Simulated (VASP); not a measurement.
## VASP 6.6.1 run: YN

INCAR

```
LCHARG = .FALSE.
LASPH = .TRUE.
IBRION = -1
ENCUT = 520
NBANDS = 15
ISIF = 2
SIGMA = 0.01
METAGGA = R2SCAN
NELM = 60
PREC = Accurate
LWAVE = .FALSE.
EDIFF = 1E-7
LREAL = .FALSE.
ISMEAR = 0
NSW = 0
ALGO = Normal
```

KPOINTS

```
KPOINTS created by Atomic Simulation Environment
0
Gamma
1 1 1
0 0 0
```

POSCAR

```
Y  N
 1.0000000000000000
     0.0000000000000000    2.5214895869000000    2.5214895869000000
     2.5214895869000000    0.0000000000000000    2.5214895869000000
     2.5214895869000000    2.5214895869000000    0.0000000000000000
 Y   N
   1   1
Cartesian
  0.0000000000000000  0.0000000000000000  0.0000000000000000
  2.5214895869000000  2.5214895869000000  2.5214895869000000
```

The recommended PBE PAW datasets give the neutral cell 16 valence electrons.

Command

```
mpirun -np 1 vasp_std
```

OSZICAR

```
N       E                     dE             d eps       ncg     rms          rms(c)
DAV:   1     0.462768313216E+02    0.46277E+02   -0.87931E+03    30   0.107E+03
DAV:   2    -0.308572851260E+02   -0.77134E+02   -0.65247E+02    44   0.209E+02
DAV:   3    -0.343598738711E+02   -0.35026E+01   -0.34709E+01    30   0.466E+01
DAV:   4    -0.343894309050E+02   -0.29557E-01   -0.29552E-01    37   0.456E+00
DAV:   5    -0.343897943051E+02   -0.36340E-03   -0.36340E-03    30   0.417E-01    0.189E+01
DAV:   6    -0.199156271870E+02    0.14474E+02   -0.22457E+01    30   0.263E+01    0.196E+01
DAV:   7    -0.232262390384E+02   -0.33106E+01   -0.43374E+00    30   0.118E+01    0.305E+01
DAV:   8    -0.260147652045E+02   -0.27885E+01   -0.88083E+00    30   0.166E+01    0.134E+01
DAV:   9    -0.228613305940E+02    0.31534E+01   -0.92335E-01    30   0.715E+00    0.984E+00
DAV:  10    -0.218850204946E+02    0.97631E+00   -0.51076E-01    44   0.395E+00    0.858E+00
...
DAV:  52    -0.202287161441E+02    0.22198E+01   -0.60974E+00    30   0.155E+01    0.308E+00
DAV:  53    -0.198970008173E+02    0.33172E+00   -0.49199E-01    30   0.423E+00    0.181E+00
DAV:  54    -0.198292192776E+02    0.67782E-01   -0.53012E-02    37   0.142E+00    0.142E+00
DAV:  55    -0.200468549537E+02   -0.21764E+00   -0.60882E-03    30   0.522E-01    0.380E+01
DAV:  56    -0.288048020055E+02   -0.87579E+01   -0.20033E+01    30   0.256E+01    0.162E+01
DAV:  57    -0.219361420683E+02    0.68687E+01   -0.51848E+00    38   0.135E+01    0.687E+00
DAV:  58    -0.205617230220E+02    0.13744E+01   -0.17587E+00    30   0.802E+00    0.425E+00
DAV:  59    -0.200901864516E+02    0.47154E+00   -0.48300E-01    30   0.417E+00    0.309E+00
DAV:  60    -0.198645923722E+02    0.22559E+00   -0.28568E-01    44   0.314E+00
   1 F= -.19864592E+02 E0= -.19864592E+02  d E =-.309248E-24
```

Standard output (part)

```
POSCAR found type information on POSCAR Y N
 POSCAR found :  2 types and       2 ions
 LDA part: xc-table for (None), standard interpolation
 POSCAR, INCAR and KPOINTS ok, starting setup
 WAVECAR not read
 entering main loop
|     The electronic self-consistency was not achieved in the given           |
|     number of steps (NELM). The forces and other quantities evaluated       |
|     might not be reliable so examine the results carefully. If you find     |
|     spurious results, we suggest increasing NELM, if you were close to      |
|     convergence or switching to a different ALGO or adjusting the           |
|     density mixing parameters otherwise.                                    |
```

It didn't converge.

The fault: one k point for a small cell.

The run took about 77 s on one core of a shared host (Intel Xeon Platinum 8488C) and held 0.18 GiB at most.
